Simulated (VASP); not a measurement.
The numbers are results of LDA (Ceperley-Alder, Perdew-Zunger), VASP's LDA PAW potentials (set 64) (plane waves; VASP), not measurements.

The input files of a VASP run:

KPOINTS:
```
Automatic mesh
0
G
 4 6 6
0 0 0
```

### POSCAR
```
ZnS
1
    5.4526128297     0.0000000000     0.0000000000
    0.0000000000     3.8610887824     0.0000000000
    0.0000000000     0.0000000000     3.6586627685
Zn S
2 2
Direct
  0.0000000000   0.0000000000   0.0000000000
  0.5000000000   0.5000000000   0.5000000000
  0.2500000000   0.0000000000   0.5000000000
  0.7500000000   0.5000000000   0.0000000000
```

INCAR:
```
ALGO  =  Normal
EDIFF  =  1E-6
EDIFFG  =  -0.01
ENCUT  =  500
IBRION  =  2
ISIF  =  3
ISMEAR  =  0
LASPH  =  .TRUE.
LATTICE_CONSTRAINTS  =  .FALSE. .FALSE. .TRUE.
LCHARG  =  .FALSE.
LMAXMIX  =  4
LREAL  =  .FALSE.
LWAVE  =  .FALSE.
NELM  =  100
NSW  =  30
PREC  =  Accurate
SIGMA  =  0.05
SYSTEM  =  ZnS
```

POTCAR, in this order: Zn S (LDA.64 set). Program: vasp_std.

Output

**OSZICAR**
```
       N       E                     dE             d eps       ncg     rms          rms(c)
DAV:   1     0.228425775486E+03    0.22843E+03   -0.17418E+04  2112   0.193E+03
DAV:   2     0.468355798395E+01   -0.22374E+03   -0.21835E+03  2232   0.371E+02
DAV:   3    -0.167077486813E+02   -0.21391E+02   -0.21274E+02  2520   0.116E+02
DAV:   4    -0.172001781879E+02   -0.49243E+00   -0.49193E+00  2472   0.184E+01
DAV:   5    -0.172090141897E+02   -0.88360E-02   -0.88349E-02  2554   0.244E+00    0.106E+01
DAV:   6    -0.163539079736E+02    0.85511E+00   -0.21041E+00  3178   0.449E+01    0.794E+00
DAV:   7    -0.163610053921E+02   -0.70974E-02   -0.17824E+00  2226   0.820E+00    0.330E+00
DAV:   8    -0.163370547780E+02    0.23951E-01   -0.93390E-02  2840   0.343E+00    0.106E+00
DAV:   9    -0.163360048050E+02    0.10500E-02   -0.17695E-02  2900   0.210E+00    0.273E-01
DAV:  10    -0.163360654498E+02   -0.60645E-04   -0.75157E-04  2524   0.305E-01    0.171E-01
DAV:  11    -0.163360840951E+02   -0.18645E-04   -0.91320E-05  2594   0.114E-01    0.836E-02
DAV:  12    -0.163360790879E+02    0.50071E-05   -0.20786E-05  2546   0.840E-02    0.124E-02
DAV:  13    -0.163360791877E+02   -0.99790E-07   -0.12726E-06  1278   0.942E-03
   1 F= -.16336079E+02 E0= -.16336079E+02  d E =-.163361E+02
       N       E                     dE             d eps       ncg     rms          rms(c)
DAV:   1    -0.164037594428E+02   -0.67680E-01   -0.42056E+00  2406   0.219E+01    0.210E+00
DAV:   2    -0.163633669222E+02    0.40393E-01   -0.40082E-01  2698   0.111E+01    0.886E-01
DAV:   3    -0.163529913166E+02    0.10376E-01   -0.17878E-02  2434   0.130E+00    0.485E-01
DAV:   4    -0.163490782395E+02    0.39131E-02   -0.65061E-03  2330   0.826E-01    0.950E-02
DAV:   5    -0.163491285799E+02   -0.50340E-04   -0.20604E-03  2358   0.497E-01    0.754E-02
DAV:   6    -0.163491346772E+02   -0.60973E-05   -0.12415E-04  2424   0.132E-01    0.372E-02
DAV:   7    -0.163491240894E+02    0.10588E-04   -0.59195E-05  3096   0.156E-01    0.171E-02
DAV:   8    -0.163491237316E+02    0.35780E-06   -0.21970E-05  2760   0.644E-02    0.125E-02
DAV:   9    -0.163491235374E+02    0.19414E-06   -0.72817E-07  1164   0.975E-03
   2 F= -.16349124E+02 E0= -.16349124E+02  d E =-.130443E-01
       N       E                     dE             d eps       ncg     rms          rms(c)
DAV:   1    -0.163492802069E+02   -0.15648E-03   -0.89393E-03  2406   0.976E-01    0.969E-02
DAV:   2    -0.163491943012E+02    0.85906E-04   -0.86470E-04  2562   0.537E-01    0.408E-02
DAV:   3    -0.163491727118E+02    0.21589E-04   -0.41377E-05  2452   0.652E-02    0.224E-02
DAV:   4    -0.163491645508E+02    0.81609E-05   -0.13387E-05  2308   0.373E-02    0.493E-03
DAV:   5    -0.163491645966E+02   -0.45786E-07   -0.39162E-06  1924   0.235E-02
   3 F= -.16349165E+02 E0= -.16349165E+02  d E =-.130854E-01
       N       E                     dE             d eps       ncg     rms          rms(c)
DAV:   1    -0.163548431621E+02   -0.56786E-02   -0.25732E-01  2418   0.529E+00    0.510E-01
DAV:   2    -0.163514960944E+02    0.33471E-02   -0.23447E-02  2500   0.296E+00    0.217E-01
DAV:   3    -0.163508838745E+02    0.61222E-03   -0.14074E-03  2430   0.343E-01    0.107E-01
DAV:   4    -0.163506714843E+02    0.21239E-03   -0.21332E-04  2370   0.158E-01    0.339E-02
DAV:   5    -0.163506653721E+02    0.61121E-05   -0.59092E-05  2532   0.118E-01    0.114E-02
DAV:   6    -0.163506666921E+02   -0.13200E-05   -0.18430E-05  2220   0.478E-02    0.547E-03
DAV:   7    -0.163506665841E+02    0.10801E-06   -0.13146E-06  1134   0.195E-02
   4 F= -.16350667E+02 E0= -.16350667E+02  d E =-.150199E-02
       N       E                     dE             d eps       ncg     rms          rms(c)
DAV:   1    -0.163532662889E+02   -0.25996E-02   -0.12667E-01  2430   0.373E+00    0.357E-01
DAV:   2    -0.163516266510E+02    0.16396E-02   -0.11541E-02  2506   0.207E+00    0.152E-01
DAV:   3    -0.163513249923E+02    0.30166E-03   -0.68847E-04  2430   0.239E-01    0.752E-02
DAV:   4    -0.163512201005E+02    0.10489E-03   -0.10506E-04  2358   0.111E-01    0.234E-02
DAV:   5    -0.163512172154E+02    0.28851E-05   -0.29112E-05  2538   0.825E-02    0.795E-03
DAV:   6    -0.163512178519E+02   -0.63650E-06   -0.88812E-06  2016   0.331E-02
   5 F= -.16351218E+02 E0= -.16351218E+02  d E =-.205326E-02
       N       E                     dE             d eps       ncg     rms          rms(c)
DAV:   1    -0.163593457307E+02   -0.81285E-02   -0.50594E-01  2436   0.741E+00    0.718E-01
DAV:   2    -0.163527087178E+02    0.66370E-02   -0.46474E-02  2492   0.421E+00    0.306E-01
DAV:   3    -0.163515019669E+02    0.12068E-02   -0.28265E-03  2428   0.490E-01    0.150E-01
DAV:   4    -0.163510814992E+02    0.42047E-03   -0.42935E-04  2364   0.223E-01    0.482E-02
DAV:   5    -0.163510684685E+02    0.13031E-04   -0.11550E-04  2560   0.171E-01    0.166E-02
DAV:   6    -0.163510712103E+02   -0.27418E-05   -0.38804E-05  2334   0.701E-02    0.773E-03
DAV:   7    -0.163510709924E+02    0.21789E-06   -0.27804E-06  1302   0.277E-02
   6 F= -.16351071E+02 E0= -.16351071E+02  d E =-.190640E-02
       N       E                     dE             d eps       ncg     rms          rms(c)
DAV:   1    -0.163543916705E+02   -0.33205E-02   -0.18521E-01  2430   0.456E+00    0.432E-01
DAV:   2    -0.163519629377E+02    0.24287E-02   -0.16850E-02  2514   0.248E+00    0.185E-01
DAV:   3    -0.163515166681E+02    0.44627E-03   -0.99805E-04  2446   0.281E-01    0.912E-02
DAV:   4    -0.163513627385E+02    0.15393E-03   -0.14835E-04  2382   0.133E-01    0.277E-02
DAV:   5    -0.163513587189E+02    0.40196E-05   -0.42800E-05  2540   0.928E-02    0.911E-03
DAV:   6    -0.163513595845E+02   -0.86561E-06   -0.11508E-05  2112   0.357E-02    0.451E-03
DAV:   7    -0.163513595084E+02    0.76115E-07   -0.76632E-07  1134   0.154E-02
   7 F= -.16351360E+02 E0= -.16351360E+02  d E =-.219491E-02
       N       E                     dE             d eps       ncg     rms          rms(c)
DAV:   1    -0.163513931077E+02   -0.33523E-04   -0.21276E-03  2436   0.479E-01    0.469E-02
DAV:   2    -0.163513645013E+02    0.28606E-04   -0.19452E-04  2508   0.268E-01    0.199E-02
DAV:   3    -0.163513593458E+02    0.51556E-05   -0.11781E-05  2394   0.311E-02    0.973E-03
DAV:   4    -0.163513575796E+02    0.17662E-05   -0.14940E-06  1248   0.142E-02    0.284E-03
DAV:   5    -0.163513575344E+02    0.45208E-07   -0.62984E-07  1098   0.117E-02
   8 F= -.16351358E+02 E0= -.16351358E+02  d E =-.219294E-02
```

**OUTCAR**
```
------------------------ aborting loop because EDIFF is reached ----------------------------------------
  FORCE on cell =-STRESS in cart. coord.  units (eV):
  Direction    XX          YY          ZZ          XY          YZ          ZX
  --------------------------------------------------------------------------------------
  Total       -1.8151601     -2.4628783     -0.0010731      0.0000000      0.0000000      0.0000000
  in kB      -37.6086501    -51.0288475     -0.0222343      0.0000000      0.0000000      0.0000000
  external PRESSURE =     -29.5532440 kB  Pullay stress =       0.0000000 kB
  volume of cell :       77.33
      direct lattice vectors                 reciprocal lattice vectors
     5.452612830  0.000000000  0.000000000     0.183398314  0.000000000  0.000000000
     0.000000000  3.861088782  0.000000000     0.000000000  0.258994304  0.000000000
     0.000000000  0.000000000  3.673020297     0.000000000  0.000000000  0.272255506
  FREE ENERGIE OF THE ION-ELECTRON SYSTEM (eV)
  ---------------------------------------------------
  free  energy   TOTEN  =       -16.3513575344 eV

  energy  without entropy=      -16.3513575344  energy(sigma->0) =      -16.35135753

 reached required accuracy - stopping structural energy minimisation
```
(Selected blocks of OUTCAR.)

File CONTCAR:
```
ZnS
   1.00000000000000
     5.4526128296999996    0.0000000000000000    0.0000000000000000
     0.0000000000000000    3.8610887824000000    0.0000000000000000
     0.0000000000000000    0.0000000000000000    3.6730202965091623
  Zn              S
     2     2
Direct
     0.9957651824123689    0.0000000000000000    0.0000000000000000
     0.4957651824123689    0.5000000000000000    0.5000000000000000
     0.2542348175876311    0.0000000000000000    0.5000000000000000
     0.7542348175876311    0.5000000000000000    1.0000000000000000
```

**OUTCAR**
```
 val. band max:        2.2956362872   @ k =   0.0000   0.0000   0.0000

 cond. band min:       4.0570011303   @ k =   0.0000   0.0000   0.0000


 Fermi energy:         2.5144537047

 k-point     1 :       0.0000    0.0000    0.0000
  band No.  band energies     occupation
      1     -11.1275      2.00000
      2      -9.8345      2.00000
      3      -4.4981      2.00000
      4      -4.4705      2.00000
      5      -4.4686      2.00000
      6      -4.4331      2.00000
      7      -4.1162      2.00000
      8      -4.0935      2.00000
      9      -3.9625      2.00000
     10      -3.9512      2.00000
     11      -3.8795      2.00000
     12      -3.7529      2.00000
     13      -2.7226      2.00000
     14      -0.3773      2.00000
     15       0.1706      2.00000
     16       2.0125      2.00000
     17       2.0431      2.00000
     18       2.2956      2.00000
     19       4.0570      0.00000
     20       5.1686      0.00000
     21       6.3654      0.00000
     22       8.0359      0.00000

 k-point     2 :       0.2500    0.0000    0.0000
  band No.  band energies     occupation
      1     -10.9672      2.00000
      2     -10.0603      2.00000
      3      -4.5123      2.00000
      4      -4.4888      2.00000
      5      -4.4276      2.00000
      6      -4.3957      2.00000
      7      -4.1737      2.00000
      8      -4.1648      2.00000
      9      -3.9807      2.00000
     10      -3.9407      2.00000
     11      -3.9381      2.00000
     12      -3.8900      2.00000
     13      -2.0055      2.00000
     14      -0.0869      2.00000
     15       0.4337      2.00000
     16       0.9268      2.00000
     17       1.5561      2.00000
     18       1.9062      2.00000
     19       5.2587      0.00000
     20       5.4745      0.00000
     21       6.6011      0.00000
     22       7.7112      0.00000

 k-point     3 :       0.5000    0.0000    0.0000
  band No.  band energies     occupation
      1     -10.5456      2.00000
...
```

The compound is ZnS in the zinc blende structure. This cell is a film held at an in-plane strain of +3 % and +3 %. Symmetry was kept, so distortions that lower it aren't found.
